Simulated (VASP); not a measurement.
All values below come from PBE GGA, VASP's PBE PAW potentials (set 64) (plane waves; VASP).

Input for VASP

**INCAR**
```
SYSTEM = LiCl(100) slab
PREC = Normal
ENCUT = 450
EDIFF = 1E-5
NELM = 100
ALGO = Normal
LREAL = .FALSE.
LASPH = .TRUE.
ISMEAR = 0
SIGMA = 0.05
GGA = PE
LWAVE = .TRUE.
LCHARG = .FALSE.
NELMIN = 4
LDIPOL = .TRUE.
IDIPOL = 3
DIPOL = 0.5 0.5 0.5
IBRION = 2
ISIF = 2
NSW = 50
EDIFFG = -0.03
```

File KPOINTS:
```
Automatic mesh
0
Gamma
6 6 1
0 0 0
```

### POSCAR
```
LiCl(100) slab
1
    3.6363167416     0.0000000000     0.0000000000
    0.0000000000     3.6363167416    -0.0000000000
   -0.0000000000    -0.0000000000    30.4349629018
Li Cl
6 6
Direct
  0.0000000000   0.5000000000   0.2887900000
  0.5000000000   0.0000000000   0.3732740000
  0.0000000000   0.5000000000   0.4577580000
  0.5000000000   0.0000000000   0.5422420000
  0.0000000000   0.5000000000   0.6267260000
  0.5000000000   0.0000000000   0.7112100000
  0.0000000000   0.5000000000   0.3732740000
  0.5000000000   0.0000000000   0.2887900000
  0.0000000000   0.5000000000   0.5422420000
  0.5000000000   0.0000000000   0.4577580000
  0.0000000000   0.5000000000   0.7112100000
  0.5000000000   0.0000000000   0.6267260000
```

POTCAR, in this order: Li_sv Cl (PBE.64 set). Program: vasp_std.

Output of the run:

### OUTCAR
```
 ion  position               nearest neighbor table
   1  0.000  0.500  0.289-   8 2.57   8 2.57   8 2.57   8 2.57   7 2.57
   2  0.500  0.000  0.373-   7 2.57   7 2.57   7 2.57   7 2.57  10 2.57   8 2.57
   3  0.000  0.500  0.458-  10 2.57  10 2.57  10 2.57  10 2.57   7 2.57   9 2.57
   4  0.500  0.000  0.542-   9 2.57   9 2.57   9 2.57   9 2.57  12 2.57  10 2.57
   5  0.000  0.500  0.627-  12 2.57  12 2.57  12 2.57  12 2.57   9 2.57  11 2.57
   6  0.500  0.000  0.711-  11 2.57  11 2.57  11 2.57  11 2.57  12 2.57
   7  0.000  0.500  0.373-   2 2.57   2 2.57   2 2.57   2 2.57   3 2.57   1 2.57
   8  0.500  0.000  0.289-   1 2.57   1 2.57   1 2.57   1 2.57   2 2.57
   9  0.000  0.500  0.542-   4 2.57   4 2.57   4 2.57   4 2.57   5 2.57   3 2.57
  10  0.500  0.000  0.458-   3 2.57   3 2.57   3 2.57   3 2.57   2 2.57   4 2.57
  11  0.000  0.500  0.711-   6 2.57   6 2.57   6 2.57   6 2.57   5 2.57
  12  0.500  0.000  0.627-   5 2.57   5 2.57   5 2.57   5 2.57   4 2.57   6 2.57
  LATTYP: Found a simple tetragonal cell.
 ALAT       =     3.6363167416
 C/A-ratio  =     8.3697227344
 Subroutine PRICEL returns:
 Original cell was already a primitive cell.
 Subroutine GETGRP returns: Found 16 space group operations
The static configuration has the point symmetry D_2d.
 The point group associated with its full space group is D_4h.
The dynamic configuration has the point symmetry D_2d.
 Subroutine INISYM returns: Found 16 space group operations
 Subroutine IBZKPT returns following result:
 Found     10 irreducible k-points:

 Following reciprocal coordinates:
            Coordinates               Weight
  0.000000  0.000000  0.000000      1.000000
  0.166667  0.000000  0.000000      4.000000
  0.333333  0.000000  0.000000      4.000000
  0.500000  0.000000  0.000000      2.000000
  0.166667  0.166667  0.000000      4.000000
  0.333333  0.166667  0.000000      8.000000
  0.500000  0.166667  0.000000      4.000000
  0.333333  0.333333  0.000000      4.000000
  0.500000  0.333333  0.000000      4.000000
  0.500000  0.500000  0.000000      1.000000
   k-points           NKPTS =     10   k-points in BZ     NKDIM =     10   number of bands    NBANDS=     37
   number of dos      NEDOS =    301   number of ions     NIONS =     12
   total plane-waves  NPLWV =  64000
   dimension x,y,z NGX =    20 NGY =   20 NGZ =  160
   dimension x,y,z NGXF=    40 NGYF=   40 NGZF=  320
   ions per type =               6   6
   PREC   = normal    normal or accurate (medium, high low for compatibility)
   ISTART =      0    job   : 0-new  1-cont  2-samecut
   ICHARG =      2    charge: 1-file 2-atom 10-const
   ISPIN  =      1    spin polarized calculation?
   LNONCOLLINEAR =      F non collinear calculations
   LSORBIT =      F    spin-orbit coupling
   INIWAV =      1    electr: 0-lowe 1-rand  2-diag
   ENCUT  =  450.0 eV  33.07 Ry    5.75 a.u.   6.29  6.29 52.64*2*pi/ulx,y,z
   NELM   =    100;   NELMIN=  4; NELMDL= -5     # of ELM steps
   EDIFF  = 0.1E-04   stopping-criterion for ELM
   LREAL  =      F    real-space projection
   NLSPLINE    = F    spline interpolate recip. space projectors
   LMAXMIX     =    2 max onsite mixed and CHGCAR
   VOSKOWN=      0    Vosko Wilk Nusair interpolation
   EDIFFG = -.3E-01   stopping-criterion for IOM
   NSW    =     50    number of steps for IOM
   NBLOCK =      1;   KBLOCK =     50    inner block; outer block
   IBRION =      2    ionic relax: 0-MD 1-quasi-New 2-CG
   NFREE  =      1    steps in history (QN), initial steepest desc. (CG)
   ISIF   =      2    stress and relaxation
   ISYM   =      2    0-nonsym 1-usesym 2-fastsym
   TEIN   =    0.0    initial temperature
   TEBEG  =    0.0;   TEEND  =   0.0 temperature during run
   SMASS  =  -3.00    Nose mass-parameter (am)
   PSTRESS=    0.0 pullay stress
   NELECT =      60.0000    total number of electrons
   EFERMI =   0.00;   METHOD = LEGACY
   ISMEAR =     0;   SIGMA  =   0.05  broadening in eV -4-tet -1-fermi 0-gaus
   IALGO  =     38    algorithm
   LDIAG  =      T    sub-space diagonalisation (order eigenvalues)
   IMIX   =      4    mixing-type and parameters
...
```

OSZICAR:
```
...
DAV:   3    -0.441182933750E+02    0.21832E-03   -0.20363E-03  1304   0.206E-01    0.134E-01
DAV:   4    -0.441181202896E+02    0.17309E-03   -0.55155E-04   982   0.146E-01    0.643E-02
DAV:   5    -0.441181779799E+02   -0.57690E-04   -0.33089E-04   984   0.110E-01    0.161E-02
DAV:   6    -0.441181988042E+02   -0.20824E-04   -0.10871E-04   955   0.421E-02    0.242E-02
DAV:   7    -0.441181989709E+02   -0.16678E-06   -0.39976E-06   704   0.915E-03
   2 F= -.44118199E+02 E0= -.44118199E+02  d E =-.162146E-01
       N       E                     dE             d eps       ncg     rms          rms(c)
DAV:   1    -0.441085786019E+02    0.96202E-02   -0.21663E+01   740   0.209E+01    0.100E+00
DAV:   2    -0.441513429846E+02   -0.42764E-01   -0.49193E-01   902   0.317E+00    0.537E-01
DAV:   3    -0.441499585847E+02    0.13844E-02   -0.22341E-02  1336   0.652E-01    0.404E-01
DAV:   4    -0.441484046246E+02    0.15540E-02   -0.62124E-03  1024   0.474E-01    0.185E-01
DAV:   5    -0.441484955216E+02   -0.90897E-04   -0.31455E-03  1040   0.277E-01    0.658E-02
DAV:   6    -0.441485759959E+02   -0.80474E-04   -0.52752E-04  1040   0.882E-02    0.610E-02
DAV:   7    -0.441486248399E+02   -0.48844E-04   -0.16791E-04   824   0.657E-02    0.274E-02
DAV:   8    -0.441487844024E+02   -0.15956E-03   -0.13539E-04   851   0.625E-02    0.296E-02
DAV:   9    -0.441487995141E+02   -0.15112E-04   -0.43197E-05   888   0.259E-02    0.138E-02
DAV:  10    -0.441489488731E+02   -0.14936E-03   -0.37787E-05   766   0.331E-02    0.113E-02
DAV:  11    -0.441490058607E+02   -0.56988E-04   -0.20774E-05   779   0.213E-02    0.956E-03
DAV:  12    -0.441490261508E+02   -0.20290E-04   -0.37431E-06   736   0.891E-03    0.568E-03
DAV:  13    -0.441490810028E+02   -0.54852E-04   -0.13875E-05   713   0.128E-02    0.207E-03
DAV:  14    -0.441490958469E+02   -0.14844E-04   -0.22776E-06   715   0.646E-03    0.422E-03
DAV:  15    -0.441491081848E+02   -0.12338E-04   -0.14404E-06   679   0.547E-03    0.248E-03
DAV:  16    -0.441491145759E+02   -0.63911E-05   -0.12822E-06   679   0.484E-03
   3 F= -.44149115E+02 E0= -.44149115E+02  d E =-.471302E-01
       N       E                     dE             d eps       ncg     rms          rms(c)
DAV:   1    -0.439417851115E+02    0.20732E+00   -0.84956E+01   740   0.412E+01    0.206E+00
DAV:   2    -0.441374022332E+02   -0.19562E+00   -0.22082E+00   910   0.656E+00    0.107E+00
DAV:   3    -0.441314183823E+02    0.59839E-02   -0.95650E-02  1312   0.130E+00    0.825E-01
DAV:   4    -0.441261904109E+02    0.52280E-02   -0.17196E-02  1048   0.678E-01    0.447E-01
DAV:   5    -0.441251914674E+02    0.99894E-03   -0.80485E-03  1088   0.525E-01    0.971E-02
DAV:   6    -0.441255069040E+02   -0.31544E-03   -0.31790E-03  1064   0.233E-01    0.101E-01
DAV:   7    -0.441255331106E+02   -0.26207E-04   -0.25914E-04  1184   0.536E-02    0.898E-02
DAV:   8    -0.441255985908E+02   -0.65480E-04   -0.12280E-04   880   0.562E-02    0.469E-02
DAV:   9    -0.441258514625E+02   -0.25287E-03   -0.45563E-04   934   0.114E-01    0.342E-02
DAV:  10    -0.441260818536E+02   -0.23039E-03   -0.17630E-04   963   0.518E-02    0.149E-02
DAV:  11    -0.441261877389E+02   -0.10589E-03   -0.28572E-05   779   0.254E-02    0.118E-02
DAV:  12    -0.441262428974E+02   -0.55159E-04   -0.11836E-05   731   0.134E-02    0.520E-03
DAV:  13    -0.441263009097E+02   -0.58012E-04   -0.75496E-06   723   0.101E-02    0.239E-03
DAV:  14    -0.441263372508E+02   -0.36341E-04   -0.46130E-06   718   0.941E-03    0.192E-03
DAV:  15    -0.441263541535E+02   -0.16903E-04   -0.33688E-06   723   0.785E-03    0.195E-03
DAV:  16    -0.441263558294E+02   -0.16759E-05   -0.68231E-07   675   0.380E-03
   4 F= -.44126356E+02 E0= -.44126356E+02  d E =-.243715E-01
       N       E                     dE             d eps       ncg     rms          rms(c)
DAV:   1    -0.440286487611E+02    0.97705E-01   -0.42443E+01   740   0.289E+01    0.189E+00
DAV:   2    -0.441563104818E+02   -0.12766E+00   -0.14539E+00   943   0.453E+00    0.873E-01
DAV:   3    -0.441582565734E+02   -0.19461E-02   -0.74540E-02  1232   0.109E+00    0.648E-01
DAV:   4    -0.441560157995E+02    0.22408E-02   -0.65654E-03  1112   0.375E-01    0.417E-01
DAV:   5    -0.441544256761E+02    0.15901E-02   -0.36943E-03  1072   0.368E-01    0.166E-01
DAV:   6    -0.441542110222E+02    0.21465E-03   -0.23882E-03  1120   0.256E-01    0.520E-02
DAV:   7    -0.441542105115E+02    0.51075E-06   -0.60416E-04   995   0.104E-01    0.452E-02
DAV:   8    -0.441541799672E+02    0.30544E-04   -0.14210E-04   872   0.533E-02    0.322E-02
DAV:   9    -0.441542695820E+02   -0.89615E-04   -0.25529E-04   934   0.831E-02    0.562E-02
DAV:  10    -0.441542564421E+02    0.13140E-04   -0.78470E-05   969   0.348E-02    0.337E-02
DAV:  11    -0.441542518671E+02    0.45750E-05   -0.38192E-06   715   0.900E-03
   5 F= -.44154252E+02 E0= -.44154252E+02  d E =-.522675E-01
       N       E                     dE             d eps       ncg     rms          rms(c)
DAV:   1    -0.441557153657E+02   -0.14589E-02   -0.13046E+00   740   0.552E+00    0.151E-01
DAV:   2    -0.441574196422E+02   -0.17043E-02   -0.19475E-02   940   0.656E-01    0.663E-02
DAV:   3    -0.441575166993E+02   -0.97057E-04   -0.14204E-03  1219   0.164E-01    0.490E-02
DAV:   4    -0.441575341115E+02   -0.17412E-04   -0.80661E-05  1051   0.557E-02    0.249E-02
DAV:   5    -0.441575477821E+02   -0.13671E-04   -0.17905E-05   719   0.487E-02    0.717E-03
DAV:   6    -0.441575556199E+02   -0.78378E-05   -0.25161E-05   830   0.316E-02
   6 F= -.44157556E+02 E0= -.44157556E+02  d E =-.330375E-02
       N       E                     dE             d eps       ncg     rms          rms(c)
DAV:   1    -0.441441559515E+02    0.13392E-01   -0.11230E+01   740   0.166E+01    0.450E-01
DAV:   2    -0.441606875777E+02   -0.16532E-01   -0.19023E-01   944   0.198E+00    0.188E-01
DAV:   3    -0.441616353830E+02   -0.94781E-03   -0.14655E-02  1240   0.524E-01    0.150E-01
DAV:   4    -0.441616515281E+02   -0.16145E-04   -0.82720E-04  1038   0.181E-01    0.795E-02
DAV:   5    -0.441615948754E+02    0.56653E-04   -0.20404E-04  1120   0.153E-01    0.254E-02
DAV:   6    -0.441615761826E+02    0.18693E-04   -0.20713E-04  1080   0.979E-02    0.140E-02
DAV:   7    -0.441615801931E+02   -0.40105E-05   -0.10585E-04  1043   0.459E-02    0.144E-02
DAV:   8    -0.441615773878E+02    0.28053E-05   -0.73982E-06   715   0.284E-02
   7 F= -.44161577E+02 E0= -.44161577E+02  d E =-.732552E-02
       N       E                     dE             d eps       ncg     rms          rms(c)
DAV:   1    -0.441600163680E+02    0.15638E-02   -0.18755E+00   740   0.749E+00    0.323E-01
DAV:   2    -0.441638245990E+02   -0.38082E-02   -0.41883E-02   896   0.110E+00    0.118E-01
DAV:   3    -0.441637825758E+02    0.42023E-04   -0.21154E-03  1243   0.216E-01    0.804E-02
DAV:   4    -0.441637752583E+02    0.73175E-05   -0.26417E-04   976   0.844E-02    0.369E-02
DAV:   5    -0.441637900814E+02   -0.14823E-04   -0.89423E-05  1014   0.534E-02    0.988E-03
DAV:   6    -0.441637928586E+02   -0.27772E-05   -0.19411E-05   822   0.211E-02
   8 F= -.44163793E+02 E0= -.44163793E+02  d E =-.221547E-02
       N       E                     dE             d eps       ncg     rms          rms(c)
DAV:   1    -0.441515007184E+02    0.12289E-01   -0.64414E+00   740   0.139E+01    0.603E-01
DAV:   2    -0.441648596849E+02   -0.13359E-01   -0.14749E-01   909   0.205E+00    0.215E-01
DAV:   3    -0.441648677673E+02   -0.80825E-05   -0.88624E-03  1233   0.426E-01    0.151E-01
DAV:   4    -0.441648437128E+02    0.24055E-04   -0.84800E-04  1024   0.148E-01    0.699E-02
DAV:   5    -0.441648631954E+02   -0.19483E-04   -0.30693E-04  1009   0.106E-01    0.194E-02
DAV:   6    -0.441648743794E+02   -0.11184E-04   -0.11503E-04  1160   0.486E-02    0.212E-02
DAV:   7    -0.441648733258E+02    0.10536E-05   -0.58605E-06   720   0.117E-02
   9 F= -.44164873E+02 E0= -.44164873E+02  d E =-.329594E-02
```

OUTCAR:
```
------------------------ aborting loop because EDIFF is reached ----------------------------------------
  FORCE on cell =-STRESS in cart. coord.  units (eV):
  Direction    XX          YY          ZZ          XY          YZ          ZX
  --------------------------------------------------------------------------------------
  Total       -1.5958750     -1.5958750     -0.4806599      0.0000000      0.0000000     -0.0000000
  in kB       -6.3535034     -6.3535034     -1.9136050      0.0000000      0.0000000     -0.0000000
  external PRESSURE =      -4.8735372 kB  Pullay stress =       0.0000000 kB
  volume of cell :      402.44
      direct lattice vectors                 reciprocal lattice vectors
     3.636316742  0.000000000  0.000000000     0.275003546  0.000000000  0.000000000
     0.000000000  3.636316742  0.000000000     0.000000000  0.275003546  0.000000000
     0.000000000  0.000000000 30.434962902     0.000000000  0.000000000  0.032856948
 POSITION                                       TOTAL-FORCE (eV/Angst)
 -----------------------------------------------------------------------------------
      0.00000      1.81816      8.91943        -0.000000      0.000000     -0.015180
      1.81816      0.00000     11.27788        -0.000000      0.000000      0.000898
      0.00000      1.81816     13.94723        -0.000000     -0.000000      0.006185
      1.81816      3.63632     16.48774         0.000000      0.000000     -0.006185
      0.00000      1.81816     19.15708        -0.000000     -0.000000     -0.000898
      1.81816      0.00000     21.51554        -0.000000     -0.000000      0.015180
      0.00000      1.81816     11.35315        -0.000000      0.000000      0.015538
      1.81816      0.00000      8.72319        -0.000000      0.000000     -0.002290
      0.00000      1.81816     16.51419        -0.000000      0.000000     -0.001054
      1.81816      0.00000     13.92077        -0.000000      0.000000      0.001054
      0.00000      1.81816     21.71177         0.000000     -0.000000      0.002290
      1.81816      0.00000     19.08181         0.000000      0.000000     -0.015538
 -----------------------------------------------------------------------------------
    total drift:                               -0.000000      0.000000     -0.000000
  FREE ENERGIE OF THE ION-ELECTRON SYSTEM (eV)
  ---------------------------------------------------
  free  energy   TOTEN  =       -44.1648733258 eV

  energy  without entropy=      -44.1648733258  energy(sigma->0) =      -44.16487333

 reached required accuracy - stopping structural energy minimisation
```
(Selected blocks of OUTCAR.)

### CONTCAR
```
LiCl(100) slab
   1.00000000000000
     3.6363167416000000    0.0000000000000000    0.0000000000000000
     0.0000000000000000    3.6363167416000000    0.0000000000000000
     0.0000000000000000    0.0000000000000000   30.4349629017999987
  Li              Cl
     6     6
Direct
     0.0000000000000000    0.5000000000000000    0.2930651093507083
     0.5000000000000000    0.0000000000000000    0.3705566999036135
     0.0000000000000000    0.5000000000000000    0.4582632855744292
     0.5000000000000000    1.0000000000000000    0.5417367144255708
     0.0000000000000000    0.5000000000000000    0.6294433000963866
     0.5000000000000000    0.0000000000000000    0.7069348906492916
     0.0000000000000000    0.5000000000000000    0.3730298997296032
     0.5000000000000000    0.0000000000000000    0.2866173995786717
     0.0000000000000000    0.5000000000000000    0.5426059217713224
     0.5000000000000000    0.0000000000000000    0.4573940782286777
     0.0000000000000000    0.5000000000000000    0.7133826004213283
     0.5000000000000000    0.0000000000000000    0.6269701002703968
```

At this cut-off the stress carries a Pulay error, which pulls relaxed volumes low.

The cell is a thin slab with vacuum, built from LiCl (rock salt): (100) face.
